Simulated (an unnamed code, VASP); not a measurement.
SiSO: VASP beside the unnamed code

```
Si O S
1.0
     2.99233    0.00000    0.00000
    -1.49616    2.59143    0.00000
     0.00000    0.00000   32.00000
Si O S
1 1 1
Direct
  0.00000 0.00000 0.50520
  0.33333 0.66667 0.53254
  0.66667 0.33333 0.46226
```

The cell was built by a generator and needn't be a form met in nature.

Alike in both runs: functional PBE; dispersion D3(BJ); k mesh 9 × 9 × 1; occupations gaussian, width 0.1 eV; no spin polarisation.

The unnamed code relaxed the structure, and its values are those at the end. VASP's run is a single point on that final structure, the one shown.

|  | VASP | unnamed code |
| --- | --- | --- |
| version | VASP 6.6.1 | unnamed code |
| potentials or method | VASP PAW PBE potentials, release 64 (Si, O, S) | scalar-relativistic, plane waves, PAW |
| plane-wave cutoff (eV) | 520 | 420 |
| valence electrons in the cell | 16 | 16 |

|  | VASP | unnamed code | unnamed code less VASP |
| --- | --- | --- | --- |
| gap on the k mesh at the Fermi level (eV) | 1.25 | 1.27 | +0.013 |
| least direct gap on the mesh (eV) | 1.25 | 1.27 | +0.013 |
| rms of the force components (eV/Å) | 0.021 | 0.001 | -0.0204 |

With one functional, cell and mesh, what is left measures potentials, basis and numerics.
